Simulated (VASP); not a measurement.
Method: vdW-DF-cx, VASP's PBE PAW potentials (set 64) (plane waves; VASP).

VASP ran on this input.

POSCAR:
```
Ta
1
   -1.6446110818     1.6446110818     1.6446110818
    1.6446110818    -1.6446110818     1.6446110818
    1.6446110818     1.6446110818    -1.6446110818
Ta
1
Direct
  0.0000000000   0.0000000000   0.0000000000
```

**INCAR**
```
AGGAC  =  0.0
ALGO  =  Normal
EDIFF  =  1E-7
ENCUT  =  520
GGA  =  CX
ICHARG  =  11
ISMEAR  =  0
LASPH  =  T
LCHARG  =  F
LMAXMIX  =  6
LORBIT  =  11
LREAL  =  F
LUSE_VDW  =  T
LWAVE  =  F
NELM  =  100
PREC  =  Accurate
SIGMA  =  0.05
SYSTEM  =  Ta
```

**KPOINTS**
```
k-points along high-symmetry lines
15
Line-mode
Reciprocal
  0.000000   0.000000   0.000000 ! GAMMA
  0.500000  -0.500000   0.500000 ! H

  0.500000  -0.500000   0.500000 ! H
  0.000000  -0.000000   0.500000 ! N

  0.000000  -0.000000   0.500000 ! N
  0.000000   0.000000   0.000000 ! GAMMA

  0.000000   0.000000   0.000000 ! GAMMA
  0.250000   0.250000   0.250000 ! P

  0.250000   0.250000   0.250000 ! P
  0.500000  -0.500000   0.500000 ! H

  0.250000   0.250000   0.250000 ! P
  0.000000  -0.000000   0.500000 ! N
```

POTCAR, in this order: Ta_pv (PBE.64 set). Program: vasp_std. Read from the step before: CHGCAR.

The resulting files:

**OSZICAR**
```
       N       E                     dE             d eps       ncg     rms          rms(c)
DAV:   1     0.494849923789E+02    0.49485E+02   -0.66937E+03  1628   0.117E+03
DAV:   2    -0.956573088771E+01   -0.59051E+02   -0.58113E+02  2023   0.249E+02
DAV:   3    -0.102505971274E+02   -0.68487E+00   -0.66260E+00  2078   0.267E+01
DAV:   4    -0.102597144652E+02   -0.91173E-02   -0.88379E-02  1937   0.163E+00
DAV:   5    -0.102598072062E+02   -0.92741E-04   -0.92211E-04  1904   0.125E-01
DAV:   6    -0.102598086404E+02   -0.14341E-05   -0.14340E-05  1989   0.117E-02
DAV:   7    -0.102598086736E+02   -0.33275E-07   -0.33723E-07  1814   0.130E-03
   1 F= -.10259809E+02 E0= -.10257076E+02  d E =-.546631E-02
```

### OUTCAR
```
 val. band max:        6.1323929548   @ k =   0.0000   0.0000   0.0357

 cond. band min:       6.1533555581   @ k =   0.0357  -0.0357   0.0357



 k-point     1 :       0.0000    0.0000    0.0000
  band No.  band energies     occupation
      1     -27.5530      2.00000
      2     -27.5530      2.00000
      3     -27.5530      2.00000
      4      -2.5062      2.00000
      5       6.1709      0.33418
      6       6.1709      0.33417
      7       6.1709      0.33416
      8       9.4868      0.00000
      9       9.4868      0.00000

 k-point     2 :       0.0357   -0.0357    0.0357
  band No.  band energies     occupation
      1     -27.5764      2.00000
      2     -27.5633      2.00000
      3     -27.5633      2.00000
      4      -2.3894      2.00000
      5       6.1534      0.63777
      6       6.1534      0.63776
      7       6.2257      0.01187
      8       9.2870      0.00000
      9       9.5536      0.00000

 k-point     3 :       0.0714   -0.0714    0.0714
  band No.  band energies     occupation
      1     -27.6431      2.00000
      2     -27.5937      2.00000
      3     -27.5937      2.00000
      4      -2.0465      2.00000
      5       6.1127      1.50332
      6       6.1127      1.50331
      7       6.3892      0.00000
      8       8.7423      0.00000
      9       9.7457      0.00000

 k-point     4 :       0.1071   -0.1071    0.1071
  band No.  band energies     occupation
      1     -27.7438      2.00000
      2     -27.6430      2.00000
      3     -27.6430      2.00000
      4      -1.4996      2.00000
      5       6.0791      1.89656
      6       6.0791      1.89656
      7       6.6591      0.00000
      8       7.9724      0.00000
      9      10.0341      0.00000

 k-point     5 :       0.1429   -0.1429    0.1429
  band No.  band energies     occupation
      1     -27.8651      2.00000
      2     -27.7088      2.00000
      3     -27.7088      2.00000
      4      -0.7849      2.00000
...
```

The density is held fixed in this step, so its total energy and stress have no physical meaning. The Fermi level and occupations come from the points on the path alone, not from a full mesh, and the band edges printed at the top of the OUTCAR part don't mark a gap: Ta is a metal. Unless said otherwise, spin-orbit coupling is left out, though it shifts the bands of the heavy elements here.

The compound is Ta in the bcc structure. It was relaxed first.
